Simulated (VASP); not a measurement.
# SOF₂: dipole of a molecule

SOF₂, molecule in box, 4 atoms in the cell. PBE; PAW potentials O, S, F (PBE set).

Vacuum between images (Å): 15; Starting geometry: molecule relaxed first with the same functional.

## Input

INCAR:
```
  PREC = Accurate
  ENCUT = 725
  EDIFF = 1E-7
  ISMEAR = 0
  SIGMA = 0.01
  LREAL = F
  LASPH = T
  ALGO = Normal
  NELM = 120
  LWAVE = F
  LCHARG = F
  GGA = PE
  ISYM = 0
  IDIPOL = 4
  DIPOL = 0.5 0.5 0.5
  LDIPOL = T
  LVHAR = T
```

KPOINTS:
```
Automatic mesh
0
Gamma
  1 1 1
  0 0 0
```

POSCAR:
```
SOF2
1.0
   17.3300000000      0.0000000000      0.0000000000
    0.0000000000     17.3300000000      0.0000000000
    0.0000000000      0.0000000000     17.3300000000
O S F
1 1 2
Direct
    0.5605748877      0.4931506057      0.4327910691
    0.4975820945      0.4645193185      0.4777081084
    0.4394251123      0.5371468229      0.4921023099
    0.5267240080      0.4628531771      0.5672089309
```

Commands:
```
cat potpaw_PBE.64/O/POTCAR potpaw_PBE.64/S/POTCAR potpaw_PBE.64/F/POTCAR > POTCAR
mpirun -np 4 vasp_gam > vasp.out
```

## Result

- Dipole moment (D): 1.59
- HOMO under the vacuum level (eV): 8.46
- HOMO-LUMO gap (eV): 5.71

VASP 6.6.1 took 192 s on 4 cores (Intel Xeon 6975P-C (Granite Rapids)), a shared host.
